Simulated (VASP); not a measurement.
Here is the system:

```yaml
crystal:
  lattice:
    - [0.00000, 3.66935, 3.64217]
    - [3.62816, 0.00000, 3.64217]
    - [3.62816, 3.66935, 0.00000]
  atoms:
    - { symbol: K, position: [0.25000, 0.25000, 0.25000] }
    - { symbol: K, position: [0.75000, 0.75000, 0.75000] }
    - { symbol: S, position: [0.99120, 0.00880, 0.00880] }
```

Computed with PBE GGA, VASP's PBE PAW potentials (set 64) (plane waves; VASP). Settings: 400 eV cut-off, 5×5×5 Γ-centred mesh, Gaussian smearing of 0.050 eV, potentials K_sv S.

**Question.** What does the run give for the energy per atom (σ→0), pressure?

**Answer.** 
```json
{
 "energy per atom (σ→0)": "-3127 meV/atom",
 "pressure": "1.55 GPa"
}
```

The absolute energy has meaning only against runs of the same code, potentials and settings.

The compound is K2S in the antifluorite structure. The cell was not relaxed at this level, atoms are displaced from their ideal sites.
